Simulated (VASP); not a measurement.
Set up this calculation in VASP 6.6.1, as the native input.

- Task: single point
- Functional: PBE
- Potentials or basis: VASP PAW PBE potentials, release 64 (Sn_d, Ge_d, Te)
- Cutoff: 520 eV
- k mesh: 3 × 6 × 6
- Occupations: gaussian, width 0.15 eV
- Spin: no spin polarisation
- Further INCAR settings: PREC = Normal; LREAL = Auto; ALGO = Fast; EDIFF = 1e-05

The structure of SnGeTe3 lies in POSCAR:

```
SnGeTe3
1.0
    4.1727820000      2.4091580000     20.6340200000
   -2.0863910000      1.2045790000     10.3170100000
    0.0000000000     -2.4091570000     10.3170100000
Sn Ge Te
2 2 6
Direct
    0.1974525000      0.3949050000      0.3949050000
    0.6974525000      0.3949050000      0.3949050000
    0.3004750000      0.6009500000      0.6009500000
    0.8004750000      0.6009500000      0.6009500000
    0.3922930000      0.7845860000      0.7845860000
    0.8922930000      0.7845860000      0.7845860000
    0.1096850000      0.2193700000      0.2193700000
    0.6096850000      0.2193700000      0.2193700000
    0.0002635000      0.0005270000      0.0005270000
    0.5002635000      0.0005270000      0.0005270000
```

The cell was built by a generator and needn't be a form met in nature.

These files were run (other wordings do the same):

INCAR

```
SYSTEM = SnGeTe3
  ALGO = Fast
  EDIFF = 1E-5
  ENCUT = 520
  GGA = PE
  ISIF = 2
  ISMEAR = 0
  LASPH = .TRUE.
  LCHARG = .FALSE.
  LREAL = Auto
  LWAVE = .FALSE.
  NELM = 80
  PREC = Normal
  SIGMA = 0.15
```

KPOINTS

```
k-points
0
G
  3 6 6
  0 0 0
```

Potentials or basis: VASP PAW PBE potentials, release 64 (Sn_d, Ge_d, Te).

Run with:

```sh
$ cat potpaw_PBE.64/Sn_d/POTCAR potpaw_PBE.64/Ge_d/POTCAR potpaw_PBE.64/Te/POTCAR > POTCAR
$ mpirun -np 1 vasp_std > vasp.out
```

Results of the run:

The pressure is 0.2 GPa and the largest force is 0.073 eV/Å. The band gap on the k mesh is none (metal or under the smearing width).

Run time: 25 min on 1 thread of Intel(R) Xeon(R) 6975P-C (Granite Rapids), with other jobs on the host, peak memory 1 GiB.
